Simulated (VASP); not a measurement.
All values below come from PBE GGA, VASP's PBE PAW potentials (set 64) (plane waves; VASP 6.6.1).

VASP ran on this input.

File POSCAR:
```
BP
1
    0.0000000000     2.2731460608     2.2731460608
    2.2731460608     0.0000000000     2.2731460608
    2.2731460608     2.2731460608     0.0000000000
B P
1 1
Direct
  0.0000000000   0.0000000000   0.0000000000
  0.2664969602   0.2335030398   0.2664969602
```

**KPOINTS**
```
Automatic mesh
0
Gamma
10 10 10
0 0 0
```

INCAR:
```
ALGO=Normal
EDIFF=1E-7
ENCUT=600
GGA=PE
ISIF=2
ISMEAR=0
LASPH=.TRUE.
LCHARG=.FALSE.
LREAL=.FALSE.
LWAVE=.FALSE.
NELM=100
PREC=Accurate
SIGMA=0.05
SYSTEM=BP
```

POTCAR, in this order: B P (PBE.64 set). Program: vasp_std.

Output of the run:

File OUTCAR:
```
 ion  position               nearest neighbor table
   1  0.000  0.000  0.000-   2 1.93   2 1.93   2 2.01   2 2.01
   2  0.266  0.234  0.266-   1 1.93   1 1.93   1 2.01   1 2.01
  LATTYP: Found a face centered cubic cell.
 ALAT       =     4.5462921216
 Subroutine PRICEL returns:
 Original cell was already a primitive cell.
 Subroutine GETGRP returns: Found  4 space group operations
The static configuration has the point symmetry C_2v.
The dynamic configuration has the point symmetry C_2v.
 Subroutine INISYM returns: Found  4 space group operations
 Subroutine IBZKPT returns following result:
 Found    171 irreducible k-points:

 Following reciprocal coordinates:
            Coordinates               Weight
  0.000000  0.000000  0.000000      1.000000
  0.100000  0.000000  0.000000      4.000000
  0.000000  0.100000  0.000000      4.000000
  0.200000  0.000000  0.000000      4.000000
  0.000000  0.200000  0.000000      4.000000
  0.300000  0.000000  0.000000      4.000000
  0.000000  0.300000  0.000000      4.000000
  0.400000  0.000000  0.000000      4.000000
  0.000000  0.400000  0.000000      4.000000
  0.500000  0.000000  0.000000      2.000000
  0.000000  0.500000  0.000000      2.000000
  0.100000  0.100000  0.000000      4.000000
  0.100000  0.000000  0.100000      2.000000
  0.200000  0.100000  0.000000      8.000000
  0.000000  0.200000  0.100000      8.000000
  0.100000  0.000000  0.200000      4.000000
  0.200000  0.100000  0.200000      4.000000
  0.300000  0.100000  0.000000      8.000000
  0.000000  0.300000  0.100000      8.000000
  0.100000  0.000000  0.300000      4.000000
  0.300000  0.200000  0.300000      4.000000
  0.400000  0.100000  0.000000      8.000000
  0.000000  0.400000  0.100000      8.000000
  0.100000  0.000000  0.400000      4.000000
...
```

OSZICAR:
```
       N       E                     dE             d eps       ncg     rms          rms(c)
DAV:   1     0.126382234526E+02    0.12638E+02   -0.45245E+03  2736   0.102E+03
DAV:   2    -0.132584016318E+02   -0.25897E+02   -0.25122E+02  4232   0.118E+02
DAV:   3    -0.135784282275E+02   -0.32003E+00   -0.32003E+00  3240   0.169E+01
DAV:   4    -0.135792808999E+02   -0.85267E-03   -0.85267E-03  4424   0.886E-01
DAV:   5    -0.135792814383E+02   -0.53838E-06   -0.53837E-06  3336   0.164E-02    0.717E+00
DAV:   6    -0.129764669441E+02    0.60281E+00   -0.16394E+00  2976   0.700E+00    0.391E+00
DAV:   7    -0.128873221685E+02    0.89145E-01   -0.25226E-01  4232   0.308E+00    0.130E+00
DAV:   8    -0.128791543788E+02    0.81678E-02   -0.28582E-02  2944   0.117E+00    0.217E-01
DAV:   9    -0.128794616615E+02   -0.30728E-03   -0.51177E-04  4176   0.208E-01    0.121E-01
DAV:  10    -0.128796583611E+02   -0.19670E-03   -0.29748E-04  3080   0.136E-01    0.271E-02
DAV:  11    -0.128796684188E+02   -0.10058E-04   -0.12687E-05  4064   0.313E-02    0.311E-02
DAV:  12    -0.128796693401E+02   -0.92132E-06   -0.35102E-06  2976   0.125E-02    0.728E-03
DAV:  13    -0.128796692491E+02    0.91032E-07   -0.93716E-08  2704   0.254E-03
   1 F= -.12879669E+02 E0= -.12879669E+02  d E =-.124651E-11
```

File OUTCAR:
```
------------------------ aborting loop because EDIFF is reached ----------------------------------------
  FORCE on cell =-STRESS in cart. coord.  units (eV):
  Direction    XX          YY          ZZ          XY          YZ          ZX
  --------------------------------------------------------------------------------------
  Total        0.1019145      0.0098250      0.1019145      0.0000000      0.0000000     -0.5317949
  in kB        6.9507945      0.6700886      6.9507945      0.0000000      0.0000000    -36.2695999
  external PRESSURE =       4.8572259 kB  Pullay stress =       0.0000000 kB
  volume of cell :       23.49
      direct lattice vectors                 reciprocal lattice vectors
     0.000000000  2.273146061  2.273146061    -0.219959469  0.219959469  0.219959469
     2.273146061  0.000000000  2.273146061     0.219959469 -0.219959469  0.219959469
     2.273146061  2.273146061  0.000000000     0.219959469  0.219959469 -0.219959469
 POSITION                                       TOTAL-FORCE (eV/Angst)
 -----------------------------------------------------------------------------------
      0.00000      0.00000      0.00000         0.000000      1.403763      0.000000
      1.13657      1.21157      1.13657         0.000000     -1.403763      0.000000
 -----------------------------------------------------------------------------------
    total drift:                                0.000000     -0.000005      0.000000
  FREE ENERGIE OF THE ION-ELECTRON SYSTEM (eV)
  ---------------------------------------------------
  free  energy   TOTEN  =       -12.8796692491 eV

  energy  without entropy=      -12.8796692491  energy(sigma->0) =      -12.87966925
```
(Selected blocks of OUTCAR.)

**OUTCAR**
```
 val. band max:        7.9447586483   @ k =   0.0000   0.0000   0.0000

 cond. band min:       8.5682562420   @ k =   0.4000   0.0000   0.4000


 Fermi energy:         8.1505183600

 k-point     1 :       0.0000    0.0000    0.0000
  band No.  band energies     occupation
      1      -8.0498      2.00000
      2       6.7892      2.00000
      3       7.3940      2.00000
      4       7.9448      2.00000
      5      10.3739      0.00000
      6      10.7253      0.00000
      7      11.1509      0.00000
      8      14.6390      0.00000

 k-point     2 :       0.1000    0.0000    0.0000
  band No.  band energies     occupation
      1      -7.8700      2.00000
      2       5.7555      2.00000
      3       6.9487      2.00000
      4       7.5612      2.00000
      5      10.8579      0.00000
      6      11.0979      0.00000
      7      11.5448      0.00000
      8      15.1619      0.00000

 k-point     3 :       0.0000    0.1000    0.0000
  band No.  band energies     occupation
      1      -7.8713      2.00000
      2       6.2646      2.00000
      3       6.5565      2.00000
      4       7.3347      2.00000
      5      10.8218      0.00000
      6      11.2142      0.00000
      7      11.5059      0.00000
      8      15.1688      0.00000

 k-point     4 :       0.2000    0.0000    0.0000
  band No.  band energies     occupation
      1      -7.3369      2.00000
      2       3.5499      2.00000
      3       6.3377      2.00000
      4       6.9166      2.00000
      5      11.3747      0.00000
      6      11.6223      0.00000
      7      12.2395      0.00000
      8      16.3373      0.00000

 k-point     5 :       0.0000    0.2000    0.0000
  band No.  band energies     occupation
      1      -7.3433      2.00000
      2       3.8811      2.00000
      3       6.0785      2.00000
      4       6.7546      2.00000
      5      11.2184      0.00000
      6      11.6555      0.00000
      7      12.1760      0.00000
...
```

The compound is BP in the zinc blende structure. This cell was strained or had an atom moved on purpose.
